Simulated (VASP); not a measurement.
# TaPbO4: single point with PBEsol

Crystal: TaPbO4.

```
CELL_PARAMETERS angstrom
5.20258 0.00000 0.00000
0.00000 6.01863 0.00000
-0.23782 0.00000 5.38729
ATOMIC_POSITIONS crystal
Ta 0.00000 0.17644 0.00000
Ta 0.00000 0.82799 0.50000
Pb 0.50000 0.28899 0.50000
Pb 0.50000 0.68292 0.00000
O 0.74819 0.38317 0.88609
O 0.25181 0.38317 0.11392
O 0.83093 0.08520 0.29957
O 0.16907 0.08520 0.70043
O 0.25082 0.63341 0.65159
O 0.74918 0.63341 0.34841
O 0.22390 0.89560 0.19623
O 0.77610 0.89560 0.80377
```

The cell was built by a generator and needn't be a form met in nature.

```yaml
Program: VASP 6.6.1
Task: single point
Functional: PBEsol
Potentials_or_basis: VASP PAW PBE potentials, release 64 (Ta_pv, Pb_d, O)
Cutoff: 520 eV
k_mesh: 6 × 6 × 6
Occupations: gaussian, width 0.1 eV
Spin: no spin polarisation
Further_INCAR_settings: ALGO = Normal; EDIFF = 1e-06
```

```
Pressure               : -5.4 GPa
Largest force          : 0.163 eV/Å
Band gap on the k mesh : 0.24 eV, indirect (least direct gap 0.87 eV)
```

Forces on the atoms (eV/Å):
```
Ta   0.000 -0.017  0.000
Ta   0.000  0.072  0.000
Pb   0.000  0.037  0.000
Pb   0.000 -0.063  0.000
O    0.043 -0.091  0.057
O   -0.043 -0.091 -0.057
O    0.149 -0.056 -0.039
O   -0.149 -0.056  0.039
O   -0.046  0.127 -0.003
O    0.046  0.127  0.003
O   -0.115  0.006  0.022
O    0.115  0.006 -0.022
```

Stress tensor (GPa, compression positive):
```
-5.41  0.00 -0.04
 0.00 -5.31  0.00
-0.04  0.00 -5.61
```

Levels at points of the mesh, in eV from the valence-band top:
```csv
k point,band 45,band 46,band 47,band 48,band 49,band 50,band 51,band 52,band 53,band 54
"(0.00, 0.00, 0.00)",-1.65,-1.62,-1.50,-1.20,-0.87,0.35,3.38,3.41,3.60,4.28
"(0.50, 0.00, 0.00)",-1.66,-1.48,-1.46,-1.31,0.00,1.15,3.18,3.42,3.49,3.66
"(0.00, 0.50, 0.00)",-1.82,-1.76,-1.42,-1.36,-0.61,0.94,3.08,3.55,3.68,4.26
"(0.50, 0.50, 0.00)",-1.84,-1.81,-1.55,-1.44,-0.55,1.27,3.16,3.34,3.65,3.80
"(0.00, 0.00, 0.50)",-1.66,-1.65,-1.42,-1.39,-0.63,0.24,3.35,3.43,3.84,3.93
"(0.50, 0.00, 0.50)",-1.76,-1.76,-1.41,-1.23,-0.43,0.54,3.30,3.60,3.60,4.06
"(0.00, 0.50, 0.50)",-1.78,-1.65,-1.61,-1.43,-0.40,0.59,3.40,3.63,3.76,3.93
"(0.50, 0.50, 0.50)",-1.90,-1.90,-1.62,-1.53,-0.52,0.39,3.14,3.38,3.98,4.09
```

Wall time 3.5 min on 8 MPI ranks on Intel(R) Xeon(R) Platinum 8259CL CPU @ 2.50GHz (Skylake/Cascade Lake), with other jobs on the host, peak memory 0.72 GiB a rank.

Caveat: the PAW data sets were made with another functional, which shifts forces and pressure a little; spin-orbit coupling is left out, which as a rule narrows the gap of such compounds by several tenths of an eV. A k mesh can miss the band edges.
